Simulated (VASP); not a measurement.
# ZnHg (P1) in VASP: a series of runs

Aim: see how the results for ZnHg move with the level of theory and the settings. Levels: r2SCAN, revPBE. Tasks: single point.

Everything below comes from runs of VASP 6.6.1. Logs are shortened: lines on timing, memory, paths and dates and some standing lists are left out, and cuts for length are marked.

## Step 1: The crystal as given

The typed cell holds 4 atoms: a = 3.998 Å, b = 4.081 Å, c = 6.039 Å, α = 88.91°, β = 88.49°, γ = 60.94°.

The cell was built by a generator and needn't be a form met in nature.

## Step 2: Single point, r2SCAN

File POSCAR:

```
ZnHg
1.0
    2.0075271800      3.4576257100      0.0510480000
   -2.0896321600      3.5050291400      0.0376859200
    0.0214045800      0.0820689100      6.0381375900
Zn Hg
2 2
Direct
    0.3306830000      0.3349980000      0.9984630000
    0.6601310000      0.6704250000      0.5039810000
    0.3381520000      0.3436890000      0.3864410000
    0.6678010000      0.6652040000      0.8845700000
```

File INCAR.step1:

```
SYSTEM = ZnHg
PREC     = Accurate       ! precision mode
ENCUT    = 520            ! plane-wave cutoff, eV
ISMEAR   = -1             ! smearing method
SIGMA    = 0.1            ! smearing width, eV
LREAL    = .False.        ! projectors in reciprocal space
LASPH    = .True.         ! aspherical terms in the spheres
NELM     = 100            ! most SCF steps
NBANDS   = 32             ! bands
GGA      = PE             ! functional
ALGO     = Normal         ! electronic algorithm
EDIFF    = 1E-4           ! SCF threshold, eV
LWAVE    = .True.         ! write WAVECAR
LCHARG   = .False.        ! write CHGCAR
```

File INCAR.step2:

```
SYSTEM = ZnHg
PREC     = Accurate       ! precision mode
ENCUT    = 520            ! plane-wave cutoff, eV
EDIFF    = 1E-7           ! SCF threshold, eV
ISMEAR   = -1             ! smearing method
SIGMA    = 0.1            ! smearing width, eV
LREAL    = .False.        ! projectors in reciprocal space
LASPH    = .True.         ! aspherical terms in the spheres
NELM     = 100            ! most SCF steps
ALGO     = Normal         ! electronic algorithm
ISIF     = 2              ! what is computed and relaxed
LWAVE    = .False.        ! write WAVECAR
LCHARG   = .True.         ! write CHGCAR
METAGGA  = R2SCAN         ! meta-GGA
LMIXTAU  = .True.       
LELF     = .True.         ! ELF
LVHAR    = .True.       
NBANDS   = 32             ! bands
ISTART   = 1
```

File KPOINTS:

```
Automatic mesh
0
Gamma
  5 5 3
  0 0.5 0.5
```

Potentials or basis: VASP PAW PBE potentials, release 64 (Zn, Hg).

Started as:

```console
> cat potpaw_PBE.64/Zn/POTCAR potpaw_PBE.64/Hg/POTCAR > POTCAR
> cp INCAR.step1 INCAR
> mpirun -np 1 vasp_std > vasp.out
> cp INCAR.step2 INCAR
> mpirun -np 1 vasp_std > vasp.out
```

OUTCAR:

```text
SYSTEM = ZnHg
   PREC = Accurate
   ENCUT = 520
   EDIFF = 1E-7
   ISMEAR = -1
   LREAL = .False.
   LASPH = .True.
   NELM = 100
   ISIF = 2
   METAGGA = R2SCAN
   ISTART = 1

 ion  position               nearest neighbor table
   1  0.331  0.335  0.998-   3 2.35   4 2.41   4 2.43   4 2.49
   2  0.660  0.670  0.504-   4 2.30   3 2.39   3 2.46   3 2.50
   3  0.338  0.344  0.386-   1 2.35   2 2.39   2 2.46   2 2.50   4 3.74   4 3.78   4 3.81   4 3.85
                             4 3.87
   4  0.668  0.665  0.885-   2 2.30   1 2.41   1 2.43   1 2.49   3 3.74   3 3.78   3 3.81   3 3.85
                             3 3.87

  Warning from LATTYP: Got some problem with cell dimensions!
  Tried to take original basis but could not verify dimensions!
  LATTYP: Found a triclinic cell.
 ALAT       =     3.9984930695
 B/A-ratio  =     1.0247498925
 C/A-ratio  =     1.5102522687
 COS(alpha) =     0.0066478107
 COS(beta)  =     0.0262972372
 COS(gamma) =     0.4920722247

  Lattice vectors:

 A1 = (  -2.0075271800,  -3.4576257100,  -0.0510480000)
 A2 = (  -4.0971593400,   0.0474034300,  -0.0133620800)
 A3 = (  -0.0214045800,  -0.0820689100,  -6.0381375900)

Analysis of symmetry for initial positions (statically):
=====================================================================
 Subroutine PRICEL returns:
 Original cell was already a primitive cell.

 Routine SETGRP: Setting up the symmetry group for a
 triclinic supercell.

 Subroutine GETGRP returns: Found  1 space group operations
 (whereof  1 operations were pure point group operations)
 out of a pool of  2 trial point group operations.

The static configuration has the point symmetry C_1 .

Analysis of symmetry for dynamics (positions and initial velocities):
=====================================================================
 Subroutine PRICEL returns:
 Original cell was already a primitive cell.

 Routine SETGRP: Setting up the symmetry group for a
 triclinic supercell.

 Subroutine GETGRP returns: Found  1 space group operations
 (whereof  1 operations were pure point group operations)
 out of a pool of  2 trial point group operations.

The dynamic configuration has the point symmetry C_1 .

 Subroutine INISYM returns: Found  1 space group operations
 (whereof  1 operations are pure point group operations),
 and found     1 'primitive' translations

----------------------------------------------------------------------------------------

                                     Primitive cell

  volume of cell :      86.0975

  direct lattice vectors                    reciprocal lattice vectors
     2.007527180  3.457625710  0.051048000     0.245776533  0.146558111 -0.002863235
    -2.089632160  3.505029140  0.037685920    -0.242439329  0.140777917 -0.001053997
     0.021404580  0.082068910  6.038137590    -0.000564719 -0.002117680  0.165644765

  length of vectors
     3.998493070  4.080834726  6.038733230     0.286170547  0.280350425  0.165659264

  position of ions in fractional coordinates (direct lattice)
     0.330683000  0.334998000  0.998463000
     0.660131000  0.670425000  0.503981000
     0.338152000  0.343689000  0.386441000
     0.667801000  0.665204000  0.884570000

  ion indices of the primitive-cell ions
   primitive index   ion index
                 1           1
                 2           2
                 3           3
                 4           4

----------------------------------------------------------------------------------------

 KPOINTS: Automatic mesh

Automatic generation of k-mesh.
 Grid dimensions read from file:
 generate k-points for:    5    5    3

 Generating k-lattice:

  Cartesian coordinates                     Fractional coordinates (reciprocal lattice)
     0.049155307  0.029311622 -0.000572647     0.200000000  0.000000000  0.000000000
    -0.048487866  0.028155583 -0.000210799     0.000000000  0.200000000  0.000000000
    -0.000188240 -0.000705893  0.055214922     0.000000000  0.000000000  0.333333333

  Length of vectors
     0.057234109  0.056070085  0.055219755

  Shift w.r.t. Gamma in fractional coordinates (k-lattice)
     0.000000000  0.500000000  0.500000000

 Subroutine IBZKPT returns following result:
 ===========================================

 Found     38 irreducible k-points:

 Following reciprocal coordinates:
            Coordinates               Weight
 -0.000000  0.100000  0.166667      2.000000
  0.200000  0.100000  0.166667      2.000000
  0.400000  0.100000  0.166667      2.000000
 -0.400000  0.100000  0.166667      2.000000
 -0.200000  0.100000  0.166667      2.000000
  0.000000  0.300000  0.166667      2.000000
[... 16 lines left out ...]
  0.400000 -0.100000  0.166667      2.000000
 -0.400000 -0.100000  0.166667      2.000000
 [... further k-points ...]
   k-points           NKPTS =     38   k-points in BZ     NKDIM =     38   number of bands    NBANDS=     32
   number of dos      NEDOS =    301   number of ions     NIONS =      4
   total plane-waves  NPLWV =  43200
   dimension x,y,z NGX =    30 NGY =   30 NGZ =   48
   dimension x,y,z NGXF=    60 NGYF=   60 NGZF=   96
   ions per type =               2   2
   NGX,Y,Z   is equivalent  to a cutoff of  12.47, 12.22, 13.21 a.u.
   NGXF,Y,Z  is equivalent  to a cutoff of  24.95, 24.44, 26.43 a.u.
 SYSTEM =  ZnHg
   PREC   = accura    normal or accurate (medium, high low for compatibility)
   ISTART =      1    job   : 0-new  1-cont  2-samecut
   ICHARG =      0    charge: 1-file 2-atom 10-const
   ISPIN  =      1    spin polarized calculation?
   LNONCOLLINEAR =      F non collinear calculations
   LSORBIT =      F    spin-orbit coupling
   LASPH  =      T    aspherical Exc in radial PAW
   ENCUT  =  520.0 eV  38.22 Ry    6.18 a.u.   7.43  7.59 11.23*2*pi/ulx,y,z
   NELM   =    100;   NELMIN=  2; NELMDL=  0     # of ELM steps
   EDIFF  = 0.1E-06   stopping-criterion for ELM
   LREAL  =      F    real-space projection
   EDIFFG = 0.1E-05   stopping-criterion for IOM
   NSW    =      0    number of steps for IOM
   IBRION =     -1    ionic relax: 0-MD 1-quasi-New 2-CG
   NFREE  =      0    steps in history (QN), initial steepest desc. (CG)
   ISIF   =      2    stress and relaxation
   ISYM   =      2    0-nonsym 1-usesym 2-fastsym
   POTIM  = 0.5000    time-step for ionic-motion
   TEBEG  =    0.0;   TEEND  =   0.0 temperature during run
   PSTRESS=    0.0 pullay stress
   NELECT =      48.0000    total number of electrons
   NUPDOWN=      -1.0000    fix difference up-down
   EMIN   =  10.00;   EMAX   =-10.00  energy-range for DOS
   EFERMI =   0.00;   METHOD = LEGACY
   ISMEAR =    -1;   SIGMA  =   0.10  broadening in eV -4-tet -1-fermi 0-gaus
   EFERMI_NEDOS =   21; number of points for ismear=-14 and -15
   IALGO  =     38    algorithm
   IMIX   =      4    mixing-type and parameters
     AMIX     =   0.40;   BMIX     =  1.00
     AMIX_MAG =   1.60;   BMIX_MAG =  1.00
  volume/ion in A,a.u.               =      21.52       145.25
  Fermi-wavevector in a.u.,A,eV,Ry     =   1.347385  2.546188 24.700641  1.815446
  Thomas-Fermi vector in A             =   2.475140
   LORBIT       =      0    0 simple, 1 ext, 2 COOP (PROOUT), +10 PAW based schemes
   METAGGA = R2SCAN    functional components
   LHFCALC =     F    Hartree Fock is set to
   AEXX    =    0.0000 exact exchange contribution
   IVDW    =     0    specifies the selected vdW correction
   LEPSILON=     F    determine dielectric tensor
   LRPA    =     F    only Hartree local field effects (RPA)
 non-spin polarized calculation
  energy-cutoff  :      520.00
  volume of cell :       86.10
 maximum number of plane-waves:      2340
 NGX is ok and might be reduce to    30
   NGX = 15   NGY = 15   NGZ = 23

 number of electron      48.0000006 magnetization

 Free energy of the ion-electron system (eV)
  ---------------------------------------------------
  ext. energy  EPLUGINS =         0.00000000
  ---------------------------------------------------
  free energy    TOTEN  =      -113.90888993 eV

  energy without entropy =     -113.84910421  energy(sigma->0) =     -113.87899707

 E-fermi :   2.2209     XC(G=0): -11.0782

 val. band max:        2.1756645611   @ k =  -0.2000   0.1000   0.1667
 cond. band min:       2.2785279822   @ k =   0.4000   0.3000   0.1667
 fundamental gap:      0.1028634211
 Fermi energy:         2.2209318821

 k-point     1 :      -0.0000    0.1000    0.1667
  band No.  band energies     occupation
      1      -7.4983      2.00000
      2      -7.1598      2.00000
      3      -7.0545      2.00000
      4      -6.9229      2.00000
      5      -6.8407      2.00000
      6      -6.7731      2.00000
[... 24 lines left out ...]
     31      10.6395      0.00000
     32      11.2006      0.00000

 k-point     2 :       0.2000    0.1000    0.1667
  band No.  band energies     occupation
      1      -7.3677      2.00000
      2      -7.1250      2.00000
      3      -7.0421      2.00000
      4      -6.9617      2.00000
      5      -6.8780      2.00000
      6      -6.7083      2.00000
[... 24 lines left out ...]
     31      11.3200      0.00000
     32      11.6280      0.00000

 k-point     3 :       0.4000    0.1000    0.1667
  band No.  band energies     occupation
      1      -7.2831      2.00000
      2      -7.1386      2.00000
      3      -6.9911      2.00000
      4      -6.9321      2.00000
      5      -6.8759      2.00000
      6      -6.7031      2.00000
[... 24 lines left out ...]
     31      11.4604      0.00000
     32      12.2785      0.00000

 k-point     4 :      -0.4000    0.1000    0.1667
  band No.  band energies     occupation
      1      -7.2752      2.00000
      2      -7.1443      2.00000
      3      -7.0158      2.00000
      4      -6.9477      2.00000
      5      -6.8129      2.00000
      6      -6.7609      2.00000
[... 654 lines left out ...]
     31      11.0528      0.00000
     32      11.7710      0.00000

 k-point    23 :       0.4000   -0.1000    0.1667
  band No.  band energies     occupation
      1      -7.2763      2.00000
      2      -7.1414      2.00000
      3      -7.0198      2.00000
      4      -6.9547      2.00000
      5      -6.8141      2.00000
      6      -6.7432      2.00000
[... 24 lines left out ...]
     31      11.1586      0.00000
     32      13.0874      0.00000

 k-point    24 :      -0.4000   -0.1000    0.1667
  band No.  band energies     occupation
      1      -7.2749      2.00000
      2      -7.1487      2.00000
      3      -7.0087      2.00000
      4      -6.9297      2.00000
      5      -6.8665      2.00000
      6      -6.6692      2.00000
[... 24 lines left out ...]
     31      11.1662      0.00000
     32      12.0261      0.00000

 [... further k-points ...]

------------------------ aborting loop because EDIFF is reached ----------------------------------------

  FORCE on cell =-STRESS in cart. coord.  units (eV):
  Direction    XX          YY          ZZ          XY          YZ          ZX
  --------------------------------------------------------------------------------------
  -------------------------------------------------------------------------------------
  Total        6.9453456      9.5485364     13.6801336      0.5828879      0.7491187      0.3010994
  in kB      129.2449818    177.6874014    254.5717270     10.8468801     13.9402464      5.6031174
  external PRESSURE =     187.1680367 kB  Pullay stress =       0.0000000 kB

 VOLUME and BASIS-vectors are now :
 -----------------------------------------------------------------------------
  energy-cutoff  :      520.00
  volume of cell :       86.10
      direct lattice vectors                 reciprocal lattice vectors
     2.007527180  3.457625710  0.051048000     0.245776533  0.146558111 -0.002863235
    -2.089632160  3.505029140  0.037685920    -0.242439329  0.140777917 -0.001053997
     0.021404580  0.082068910  6.038137590    -0.000564719 -0.002117680  0.165644765

 POSITION                                       TOTAL-FORCE (eV/Angst)
 -----------------------------------------------------------------------------------
     -0.01480      2.39950      6.05836         0.440047     -0.594231     -1.163507
     -0.06492      4.67371      3.10207        -0.374999      0.639610     -1.767508
     -0.03106      2.40556      2.36360         0.368817     -0.621672      1.145007
     -0.03047      4.71316      5.40031        -0.433865      0.576293      1.786007
 -----------------------------------------------------------------------------------
    total drift:                                0.016607     -0.014834     -0.006236

  FREE ENERGIE OF THE ION-ELECTRON SYSTEM (eV)
  ---------------------------------------------------
  free  energy   TOTEN  =      -113.9088899320 eV

  energy  without entropy=     -113.8491042124  energy(sigma->0) =     -113.87899707
```

Run time: 4.1 min. Hardware: 1 thread of Intel Xeon Platinum 8559C (Emerald Rapids), shared host; peak memory 0.27 GiB.

What came out:

```yaml
Free_energy: -113.9089 eV
Pressure: 18.7 GPa
Largest_force: 1.926 eV/Å
Band_gap_on_the_k_mesh: none (metal or under the smearing width)
```

Forces in eV/Å, atoms in the order of the input:
```
Zn   0.440 -0.594 -1.164
Zn  -0.375  0.640 -1.768
Hg   0.369 -0.622  1.145
Hg  -0.434  0.576  1.786
```

Caveat: so large a pressure means that the cell lies far from this level's equilibrium, or that cutoff or potentials fall short; the potentials were made for another functional, which shifts forces and pressure.

## Step 3: Single point, revPBE

File INCAR:

```
SYSTEM = ZnHg
PREC = Accurate ; ENCUT = 520
EDIFF = 1E-6 ; ISMEAR = -1
SIGMA = 0.1 ; LREAL = .False.
LASPH = .True. ; NELM = 100
ALGO = Fast ; ISIF = 2
LWAVE = .False. ; LCHARG = .False.
GGA = RE ; NBANDS = 32
```

KPOINTS is that of step 2.

POSCAR is that of step 2.

Potentials or basis: VASP PAW PBE potentials, release 64 (Zn, Hg).

Started as:

```console
> cat potpaw_PBE.64/Zn/POTCAR potpaw_PBE.64/Hg/POTCAR > POTCAR
> mpirun -np 1 vasp_std > vasp.out
```

Wall time 69 s (1 thread of Intel Xeon Platinum 8559C (Emerald Rapids), shared host); peak memory 0.25 GiB.

It converged, with:

```yaml
Free_energy: 1.7727 eV
Pressure: 23.6 GPa
Largest_force: 2.031 eV/Å
Band_gap_on_the_k_mesh: none (metal or under the smearing width)
```

Forces on the atoms (eV/Å):
```
Zn   0.457 -0.623 -1.248
Zn  -0.399  0.670 -1.858
Hg   0.386 -0.647  1.217
Hg  -0.444  0.600  1.889
```

Stress tensor (GPa, compression positive):
```
17.64  1.14  0.58
 1.14 22.74  1.49
 0.58  1.49 30.40
```

Levels at points of the mesh, in eV from the Fermi level:
```tsv
k point	band 20	band 21	band 22	band 23	band 24	band 25	band 26	band 27	band 28	band 29
(0.00, 0.50, 0.50)	-6.59	-4.89	-4.85	-3.32	-3.25	2.29	2.38	3.36	3.48	5.90
```

Caveat: so large a pressure means that the cell lies far from this level's equilibrium, or that cutoff or potentials fall short; the potentials were made for another functional, which shifts forces and pressure. Spin-orbit coupling is left out, which matters for the levels of Hg.
